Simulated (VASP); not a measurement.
Input:

```
Mg2Ge
1.0
    0.00000     3.17787     3.17787
    3.17787     0.00000     3.17787
    3.17787     3.17787     0.00000
Mg Ge
2 1
Direct
  0.25000   0.25000   0.25000
  0.73820   0.76180   0.73820
  0.00000   0.00000   0.00000
```

These are PBEsol GGA, VASP's PBE PAW potentials (set 64) (plane waves; VASP) values and carry that method's errors. Numerical set-up: 480 eV cut-off, 6×6×6 Γ-centred mesh, Gaussian smearing of 0.050 eV, potentials Mg Ge_d.

### Question
Predict the energy per atom (σ→0), largest force, band gap (on the k-mesh) with the smallest direct gap where there is one.

### Answer

band gap (on the k-mesh): none (metal, semimetal or under 0.01 eV)
energy per atom (σ→0): -3.069 eV/atom
largest force: 0.310 eV/Å

Total energies compare only between runs with the same potentials, cut-off and functional.

The compound is Mg2Ge in the antifluorite structure. This cell was strained or had an atom moved on purpose.
